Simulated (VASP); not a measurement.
Here is the system:

```
BeO
1.0
    2.69428     0.00000     0.00000
   -1.34714     2.33331     0.00000
    0.00000     0.00000     4.37602
Be O
2 2
Direct
  0.33063   0.66573   0.99355
  0.67669   0.34640   0.50042
  0.32428   0.66119   0.37792
  0.66841   0.32669   0.88311
```

All values below come from PBE GGA, VASP's PBE PAW potentials (set 64) (plane waves; VASP 6.6.1). Numerical set-up: 400 eV cut-off, 7×7×4 Γ-centred mesh, Gaussian smearing of 0.010 eV, potentials Be O.

At this cut-off the stress carries a Pulay error, which pulls relaxed volumes low.

### Question
Which forces act on the atoms, in eV/Å?

### Answer

```tsv
atom	Fx	Fy	Fz
Be1	0.187	-0.150	0.628
Be2	-0.296	-0.482	-0.120
O3	0.356	0.406	0.123
O4	-0.246	0.225	-0.631
```

### Question
Give the stress tensor in GPa (positive for a compressed cell).

### Answer

```
-0.21   1.57  -0.21
 1.57  -1.21  -0.69
-0.21  -0.69  -3.06
```
The pressure is its mean diagonal, -1.49 GPa.

The structure comes from a computed database's BeO entry; how it stands against other phases isn't given here. The cell was not relaxed at this level, atoms are displaced from their ideal sites.
